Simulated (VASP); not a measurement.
Consider the following.

```
CELL_PARAMETERS angstrom
      3.70103     0.00000     0.00000
      0.00000     3.70103     0.00000
      0.00000     0.00000     3.70103
ATOMIC_POSITIONS crystal
  Cu 0.00000 0.50000 0.50000
  Cu 0.50000 0.00000 0.50000
  Cu 0.50000 0.50000 0.00000
  Au 0.00000 0.00000 0.00000
```

Calculation: TPSS meta-GGA, VASP's PBE PAW potentials (set 64) (plane waves; VASP). Numerical set-up: 520 eV cut-off, 8×8×8 Γ-centred mesh, first-order Methfessel-Paxton smearing of 0.10 eV, potentials Cu Au.

Q: Give the stress tensor in GPa (positive for a compressed cell).

A: 
```
5.38  0.00  0.00
0.00  5.38  0.00
0.00  0.00  5.38
```
The pressure is its mean diagonal, 5.38 GPa.

The compound is Cu3Au in the L1_2 structure. This cell is one point of a volume scan, at 0.97 of the reference volume.
